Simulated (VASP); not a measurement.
A 71-atom supercell of GaN (wurtzite) holds Si on the Ga site with a neighbouring N vacancy in charge state -2. It is relaxed twice, with the total moment held at 0 and at 2 μB. Computed with PBE GGA, VASP's PBE PAW potentials (set 64) (plane waves; VASP). Settings: PREC = Normal, LREAL = Auto, ISYM = 0, NELECT = 286.0, EDIFF = 1E-5, 400 eV cut-off, 1×1×1 Γ-centred mesh, Gaussian smearing of 0.050 eV, potentials Ga N Si.

The cell is charged, with a uniform compensating background. The supercell is sampled at Γ alone, which is coarse: total energies, pressure and levels can be off, energies of defects by several tenths of an eV.

Which spin state lies lower, and by how much?

The state with 0 μB lies lower, by 0.31 eV.

The cell is a supercell with a defect, built from GaN (wurtzite).
